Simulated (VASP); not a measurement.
# AsP in VASP: notebook

Runs on AsP. Level: PBE+D3(BJ). Tasks: single point.

Everything below comes from runs of VASP 6.6.1. Logs are shortened: lines on timing, memory, paths and dates and some standing lists are left out, and cuts for length are marked.

**1. Starting point**

The cell holds a slab with vacuum, 2 atoms: a = 3.424 Å, b = 3.424 Å, c = 28.000 Å, α = 90.00°, β = 90.00°, γ = 120.00°.

The cell was built by a generator and needn't be a form met in nature.

**2. Single point, PBE+D3(BJ)**

The input, INCAR:

```
SYSTEM = AsP
PREC = Accurate
ENCUT = 520
EDIFF = 1E-6
ISMEAR = 0
SIGMA = 0.02
LREAL = .FALSE.
LASPH = .TRUE.
NELM = 100
ALGO = Fast
ISIF = 2
LWAVE = .FALSE.
LCHARG = .FALSE.
LDIPOL = .TRUE.
IDIPOL = 3
DIPOL = 0.5 0.5 0.500
GGA = PE
IVDW = 12
NBANDS = 12
```

The input, KPOINTS:

```
regular mesh
0
G
  9 9 1
  0 0 0
```

The input, POSCAR:

```
AsP
1.0
    3.4237194663      0.0000000000      0.0000000000
   -1.7118597331      2.9650280332      0.0000000000
    0.0000000000      0.0000000000     28.0000000000
P As
1 1
Direct
    0.3333333333      0.6666666667      0.5236412171
    0.6666666667      0.3333333333      0.4763587829
```

Potentials or basis: VASP PAW PBE potentials, release 64 (P, As).

Launch:

```bash
cat potpaw_PBE.64/P/POTCAR potpaw_PBE.64/As/POTCAR > POTCAR
mpirun -np 1 vasp_std > vasp.out
```

OUTCAR:

```text
SYSTEM = AsP
   PREC = Accurate
   ENCUT = 520
   EDIFF = 1E-6
   ISMEAR = 0
   LREAL = .FALSE.
   LASPH = .TRUE.
   NELM = 100
   ISIF = 2
   GGA = PE
   IVDW = 12
 IVDW          = 12

 ion  position               nearest neighbor table
   1  0.333  0.667  0.524-   2 2.38   2 2.38   2 2.38
   2  0.667  0.333  0.476-   1 2.38   1 2.38   1 2.38

  LATTYP: Found a hexagonal cell.
 ALAT       =     3.4237194663
 C/A-ratio  =     8.1782401495

  Lattice vectors:

 A1 = (   3.4237194663,   0.0000000000,   0.0000000000)
 A2 = (  -1.7118597331,   2.9650280332,   0.0000000000)
 A3 = (   0.0000000000,   0.0000000000,  28.0000000000)

Analysis of symmetry for initial positions (statically):
=====================================================================
 Subroutine PRICEL returns:
 Original cell was already a primitive cell.

 Routine SETGRP: Setting up the symmetry group for a
 hexagonal supercell.

 Subroutine GETGRP returns: Found  6 space group operations
 (whereof  6 operations were pure point group operations)
 out of a pool of 24 trial point group operations.

The static configuration has the point symmetry C_3v.

Analysis of symmetry for dynamics (positions and initial velocities):
=====================================================================
 Subroutine PRICEL returns:
 Original cell was already a primitive cell.

 Routine SETGRP: Setting up the symmetry group for a
 hexagonal supercell.

 Subroutine GETGRP returns: Found  6 space group operations
 (whereof  6 operations were pure point group operations)
 out of a pool of 24 trial point group operations.

The dynamic configuration has the point symmetry C_3v.

 Subroutine INISYM returns: Found  6 space group operations
 (whereof  6 operations are pure point group operations),
 and found     1 'primitive' translations

----------------------------------------------------------------------------------------

                                     Primitive cell

  volume of cell :     284.2399

  direct lattice vectors                    reciprocal lattice vectors
     3.423719466  0.000000000  0.000000000     0.292080005  0.168632470  0.000000000
    -1.711859733  2.965028033  0.000000000     0.000000000  0.337264939  0.000000000
     0.000000000  0.000000000 28.000000000     0.000000000  0.000000000  0.035714286

  length of vectors
     3.423719466  3.423719466 28.000000000     0.337264939  0.337264939  0.035714286

  position of ions in fractional coordinates (direct lattice)
     0.333333333  0.666666667  0.523641217
     0.666666667  0.333333333  0.476358783

  ion indices of the primitive-cell ions
   primitive index   ion index
                 1           1
                 2           2

----------------------------------------------------------------------------------------

 KPOINTS: regular mesh

Automatic generation of k-mesh.
 Grid dimensions read from file:
 generate k-points for:    9    9    1

 Generating k-lattice:

  Cartesian coordinates                     Fractional coordinates (reciprocal lattice)
     0.032453334  0.018736941  0.000000000     0.111111111 -0.000000000  0.000000000
     0.000000000  0.037473882  0.000000000     0.000000000  0.111111111  0.000000000
     0.000000000  0.000000000  0.035714286     0.000000000  0.000000000  1.000000000

  Length of vectors
     0.037473882  0.037473882  0.035714286

  Shift w.r.t. Gamma in fractional coordinates (k-lattice)
     0.000000000  0.000000000  0.000000000

 Subroutine IBZKPT returns following result:
 ===========================================

 Found     12 irreducible k-points:

 Following reciprocal coordinates:
            Coordinates               Weight
  0.000000  0.000000  0.000000      1.000000
  0.111111  0.000000  0.000000      6.000000
  0.222222  0.000000  0.000000      6.000000
  0.333333  0.000000  0.000000      6.000000
  0.444444  0.000000  0.000000      6.000000
  0.111111  0.111111  0.000000      6.000000
  0.222222  0.111111  0.000000     12.000000
  0.333333  0.111111  0.000000     12.000000
  0.444444  0.111111  0.000000      6.000000
  0.222222  0.222222  0.000000      6.000000
  0.333333  0.222222  0.000000     12.000000
  0.333333  0.333333  0.000000      2.000000
   k-points           NKPTS =     12   k-points in BZ     NKDIM =     12   number of bands    NBANDS=     12
   number of dos      NEDOS =    301   number of ions     NIONS =      2
   total plane-waves  NPLWV = 164640
   dimension x,y,z NGX =    28 NGY =   28 NGZ =  210
   dimension x,y,z NGXF=    56 NGYF=   56 NGZF=  420
   ions per type =               1   1
   NGX,Y,Z   is equivalent  to a cutoff of  13.60, 13.60, 12.47 a.u.
   NGXF,Y,Z  is equivalent  to a cutoff of  27.19, 27.19, 24.94 a.u.
 SYSTEM =  AsP
   PREC   = accura    normal or accurate (medium, high low for compatibility)
   ISTART =      0    job   : 0-new  1-cont  2-samecut
   ICHARG =      2    charge: 1-file 2-atom 10-const
   ISPIN  =      1    spin polarized calculation?
   LNONCOLLINEAR =      F non collinear calculations
   LSORBIT =      F    spin-orbit coupling
   LASPH  =      T    aspherical Exc in radial PAW
   ENCUT  =  520.0 eV  38.22 Ry    6.18 a.u.   6.37  6.37 52.06*2*pi/ulx,y,z
   NELM   =    100;   NELMIN=  2; NELMDL= -5     # of ELM steps
   EDIFF  = 0.1E-05   stopping-criterion for ELM
   LREAL  =      F    real-space projection
   EDIFFG = 0.1E-04   stopping-criterion for IOM
   NSW    =      0    number of steps for IOM
   IBRION =     -1    ionic relax: 0-MD 1-quasi-New 2-CG
   NFREE  =      0    steps in history (QN), initial steepest desc. (CG)
   ISIF   =      2    stress and relaxation
   ISYM   =      2    0-nonsym 1-usesym 2-fastsym
   POTIM  = 0.5000    time-step for ionic-motion
   TEBEG  =    0.0;   TEEND  =   0.0 temperature during run
   PSTRESS=    0.0 pullay stress
   NELECT =      10.0000    total number of electrons
   NUPDOWN=      -1.0000    fix difference up-down
   EMIN   =  10.00;   EMAX   =-10.00  energy-range for DOS
   EFERMI =   0.00;   METHOD = LEGACY
   ISMEAR =     0;   SIGMA  =   0.02  broadening in eV -4-tet -1-fermi 0-gaus
   EFERMI_NEDOS =   21; number of points for ismear=-14 and -15
   IALGO  =     68    algorithm
   IMIX   =      4    mixing-type and parameters
     AMIX     =   0.40;   BMIX     =  1.00
     AMIX_MAG =   1.60;   BMIX_MAG =  1.00
  volume/ion in A,a.u.               =     142.12       959.07
  Fermi-wavevector in a.u.,A,eV,Ry     =   0.536430  1.013706  3.915176  0.287757
  Thomas-Fermi vector in A             =   1.561746
   LORBIT       =      0    0 simple, 1 ext, 2 COOP (PROOUT), +10 PAW based schemes
   GGA     = PE    functional components
   LHFCALC =     F    Hartree Fock is set to
   AEXX    =    0.0000 exact exchange contribution
   IVDW    =    12    specifies the selected vdW correction
   LEPSILON=     F    determine dielectric tensor
   LRPA    =     F    only Hartree local field effects (RPA)
 non-spin polarized calculation
 RMM-DIIS sequential band-by-band and
 Gauss-broadening in eV      SIGMA  =   0.02
  energy-cutoff  :      520.00
  volume of cell :      284.24
 maximum number of plane-waves:      7697
 NGX is ok and might be reduce to    28
   NGX = 13   NGY = 13   NGZ =105

 number of electron      10.0000000 magnetization

 dipolmoment           0.000000      0.000000      0.026656 electrons x Angstroem

 Free energy of the ion-electron system (eV)
  ---------------------------------------------------
  ext. energy  EPLUGINS =         0.00000000
  ---------------------------------------------------
  free energy    TOTEN  =        -9.93428068 eV

  energy without entropy =       -9.93428068  energy(sigma->0) =       -9.93428068

 E-fermi :  -4.0549     XC(G=0):  -1.9043

 val. band max:       -4.1993144874   @ k =   0.0000   0.0000   0.0000
 cond. band min:      -2.4253236130   @ k =   0.3333   0.0000   0.0000
 fundamental gap:      1.7739908744
 Fermi energy:        -4.0549171562

 k-point     1 :       0.0000    0.0000    0.0000
  band No.  band energies     occupation
      1     -18.0578      2.00000
      2     -10.9792      2.00000
      3      -4.7625      2.00000
      4      -4.1993      2.00000
      5      -4.1993      2.00000
      6      -1.3378      0.00000
      7      -0.4180      0.00000
      8      -0.4180      0.00000
      9       0.7712      0.00000
     10       1.3056      0.00000
     11       1.5369      0.00000
     12       1.9046      0.00000

 k-point     2 :       0.1111    0.0000    0.0000
  band No.  band energies     occupation
      1     -17.8742      2.00000
      2     -10.9024      2.00000
      3      -5.5889      2.00000
      4      -4.6647      2.00000
      5      -4.5818      2.00000
      6      -1.1365      0.00000
      7       0.0012      0.00000
      8       0.0588      0.00000
      9       1.0512      0.00000
     10       1.5128      0.00000
     11       1.7390      0.00000
     12       2.1182      0.00000

 k-point     3 :       0.2222    0.0000    0.0000
  band No.  band energies     occupation
      1     -17.3323      2.00000
      2     -10.8656      2.00000
      3      -7.4357      2.00000
      4      -5.2916      2.00000
      5      -4.4958      2.00000
      6      -2.0280      0.00000
      7       0.6032      0.00000
      8       0.7117      0.00000
      9       1.5574      0.00000
     10       2.1416      0.00000
     11       2.3801      0.00000
     12       2.7363      0.00000
[... 106 lines left out ...]
 k-point    11 :       0.3333    0.2222    0.0000
  band No.  band energies     occupation
      1     -14.9771      2.00000
      2     -13.0491      2.00000
      3      -8.5593      2.00000
      4      -6.8658      2.00000
      5      -5.5094      2.00000
      6      -1.6922      0.00000
      7       0.0399      0.00000
      8       0.9135      0.00000
      9       3.2785      0.00000
     10       4.5172      0.00000
     11       4.8061      0.00000
     12       5.2649      0.00000

 k-point    12 :       0.3333    0.3333    0.0000
  band No.  band energies     occupation
      1     -14.2541      2.00000
      2     -13.6848      2.00000
      3      -9.0638      2.00000
      4      -6.1398      2.00000
      5      -6.1099      2.00000
      6      -2.1587      0.00000
      7       0.7691      0.00000
      8       0.8912      0.00000
      9       4.0947      0.00000
     10       4.9189      0.00000
     11       5.5257      0.00000
     12       5.5907      0.00000

------------------------ aborting loop because EDIFF is reached ----------------------------------------

 vacuum level on the upper side and lower side of the slab       (xc-potential included)         0.226        -0.240

 Edisp (eV)   -0.42265

 E8    (eV) :    -0.1825

  FORCE on cell =-STRESS in cart. coord.  units (eV):
  Direction    XX          YY          ZZ          XY          YZ          ZX
  --------------------------------------------------------------------------------------
  -------------------------------------------------------------------------------------
  Total       0.02715     0.02715     0.03504     0.00000     0.00000    -0.00000
  in kB       0.15305     0.15305     0.19749     0.00000     0.00000    -0.00000
  external pressure =        0.17 kB  Pullay stress =        0.00 kB

 VOLUME and BASIS-vectors are now :
 -----------------------------------------------------------------------------
  energy-cutoff  :      520.00
  volume of cell :      284.24
      direct lattice vectors                 reciprocal lattice vectors
     3.423719466  0.000000000  0.000000000     0.292080005  0.168632470  0.000000000
    -1.711859733  2.965028033  0.000000000     0.000000000  0.337264939  0.000000000
     0.000000000  0.000000000 28.000000000     0.000000000  0.000000000  0.035714286

 POSITION                                       TOTAL-FORCE (eV/Angst)
 -----------------------------------------------------------------------------------
     -0.00000      1.97669     14.66195         0.000000      0.000000      0.030062
      1.71186      0.98834     13.33805        -0.000000      0.000000     -0.030062
 -----------------------------------------------------------------------------------
    total drift:                                0.000000     -0.000000     -0.000406

  FREE ENERGIE OF THE ION-ELECTRON SYSTEM (eV)
  ---------------------------------------------------
  free  energy   TOTEN  =       -10.3569347099 eV

  energy  without entropy=      -10.3569347099  energy(sigma->0) =      -10.35693471

 vacuum level on the upper side and lower side of the slab         1.736         1.261
```

It took 93 s on 1 thread of Intel Xeon Platinum 8488C (Sapphire Rapids), shared host; peak memory 0.41 GiB.

What came out:

* Free energy: -10.3569 eV
* Largest force: 0.030 eV/Å
* Band gap on the k mesh: 1.77 eV, indirect (least direct gap 2.35 eV)
* Dispersion energy per atom: -0.211 eV

Forces in eV/Å, atoms in the order of the input:
```
P    0.000  0.000  0.030
As   0.000  0.000 -0.030
```

Levels at points of the mesh, in eV from the valence-band top:
```csv
k point,band 2,band 3,band 4,band 5,band 6,band 7,band 8,band 9
"(0.00, 0.00, 0.00)",-6.78,-0.56,0.00,0.00,2.86,3.78,3.78,4.97
```

**3. Single point, PBE+D3(BJ)**

The input, INCAR:

```
SYSTEM = AsP
ALGO = Normal
DIPOL = 0.5 0.5 0.500
EDIFF = 1E-6
ENCUT = 520
GGA = PE
IDIPOL = 3
ISIF = 2
ISMEAR = 0
IVDW = 12
LASPH = .True.
LCHARG = .False.
LDIPOL = .True.
LREAL = .False.
LWAVE = .False.
NBANDS = 12
NELM = 100
PREC = Accurate
SIGMA = 0.02
```

The input, KPOINTS:

```
k-points
0
Gamma
  9 9 1
  0 0 0
```

POSCAR is that of step 2.

Potentials or basis: VASP PAW PBE potentials, release 64 (P, As).

Launch:

```bash
cat potpaw_PBE.64/P/POTCAR potpaw_PBE.64/As/POTCAR > POTCAR
mpirun -np 1 vasp_std > vasp.out
```

It took 83 s on 1 thread of Intel Xeon Platinum 8488C (Sapphire Rapids), shared host; peak memory 0.41 GiB.

It converged, with:

```
Free energy                : -10.3569 eV
Largest force              : 0.030 eV/Å
Band gap on the k mesh     : 1.77 eV, indirect (least direct gap 2.35 eV)
Dispersion energy per atom : -0.211 eV
```

Forces on the atoms (eV/Å):
```
P    0.000  0.000  0.030
As   0.000  0.000 -0.030
```

Levels at points of the mesh, in eV from the valence-band top:
| k point | band 1 | band 2 | band 3 | band 4 | band 5 | band 6 | band 7 | band 8 | band 9 | band 10 |
| --- | --- | --- | --- | --- | --- | --- | --- | --- | --- | --- |
| (0.00, 0.00, 0.00) | -13.86 | -6.78 | -0.56 | 0.00 | 0.00 | 2.86 | 3.78 | 3.78 | 4.97 | 5.51 |

**4. Single point, PBE+D3(BJ)**

This run uses another cell than the first one, of 129.58 Å³/atom, 0.912 times its volume.

The input, INCAR:

```
ALGO = Normal ; DIPOL = 0.5 0.5 0.500
EDIFF = 1E-6 ; ENCUT = 520
GGA = PE ; IDIPOL = 3
ISIF = 2 ; ISMEAR = 0
IVDW = 12 ; LASPH = T
LCHARG = T ; LDIPOL = T
LELF = T ; LREAL = F
LVACPOTAV = T ; LVHAR = T
LWAVE = F ; NBANDS = 12
NELM = 100 ; PREC = Accurate
SIGMA = 0.1
```

The input, KPOINTS:

```
k-points
0
Gamma
  6 6 1
```

The input, POSCAR:

```
AsP
1.0
    3.2691976080      0.0000000000      0.0000000000
   -1.6345988040      2.8312081785      0.0000000000
    0.0000000000      0.0000000000     28.0000000000
P As
1 1
Direct
    0.3333333333      0.6666666667      0.5221964286
    0.6666666667      0.3333333333      0.4778035714
```

Launch:

```bash
cat potpaw_PBE.64/P/POTCAR potpaw_PBE.64/As/POTCAR > POTCAR
mpirun -np 1 vasp_std > vasp.out
```

Run time: 53 s. Hardware: 1 thread of Intel Xeon Platinum 8488C (Sapphire Rapids), shared host; peak memory 0.33 GiB.

It converged, with:

```
Free energy                            : -10.0855 eV
Largest force                          : 2.138 eV/Å
Band gap on the k mesh                 : 1.86 eV, indirect (least direct gap 2.27 eV)
Dispersion energy per atom             : -0.234 eV
Ionisation potential of the upper face : 6.05 eV
```

Forces on the atoms (eV/Å):
```
P    0.000  0.000  2.138
As   0.000  0.000 -2.138
```

Levels at points of the mesh, in eV from the valence-band top:
```tsv
k point	band 2	band 3	band 4	band 5	band 6	band 7	band 8	band 9
(0.00, 0.00, 0.00)	-6.91	-0.64	0.00	0.00	3.79	4.16	4.16	5.00
(0.50, 0.00, 0.00)	-9.53	-3.46	-2.40	-1.60	2.00	3.55	5.65	6.42
```
